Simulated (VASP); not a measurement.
Input of a VASP 6.6.1 run:

File INCAR:

```
ALGO = Fast
DIPOL = 0.5 0.5 0.392
EDIFF = 1E-6
ENCUT = 520
GGA = PE
IDIPOL = 3
ISIF = 2
ISMEAR = 0
IVDW = 12
LASPH = True
LCHARG = False
LDIPOL = True
LREAL = False
LWAVE = False
NBANDS = 31
NELM = 80
PREC = Accurate
SIGMA = 0.1
```

KPOINTS

```
k-points
0
Gamma
  9 9 1
```

File POSCAR:

```
TePdSe
1.0
    3.6840129341      0.0000000000      0.0000000000
   -1.8420064670      3.1904487888      0.0000000000
    0.0000000000      0.0000000000     23.6296283445
Pd Se Te
2 2 2
Direct
    0.0000000000      0.0000000000      0.2601886533
    0.8333333333      1.6666666667      0.5303924025
    0.3333333333      0.6666666667      0.3201410560
    0.5000000000      1.0000000000      0.5903448053
    0.3333333333      0.6666666667      0.1904388818
    0.5000000000      1.0000000000      0.4606426311
```

Potentials or basis: VASP PAW PBE potentials, release 64 (Pd, Se, Te).

Launch:

```console
$ cat potpaw_PBE.64/Pd/POTCAR potpaw_PBE.64/Se/POTCAR potpaw_PBE.64/Te/POTCAR > POTCAR
$ mpirun -np 1 vasp_std > vasp.out
```

(1) Estimate the largest force.

(2) Estimate the dispersion energy per atom.

(3) Predict the band gap on the k mesh.

Results:

(1) 0.302 eV/Å.

(2) -0.377 eV.

(3) none (metal or under the smearing width).

Time and hardware: the PBE+D3(BJ) single point behind this (6 atoms in its input) needed 8.8 min of wall time on one MPI rank of Intel Xeon Platinum 8488C (Sapphire Rapids). The host was shared, so the time is rough.
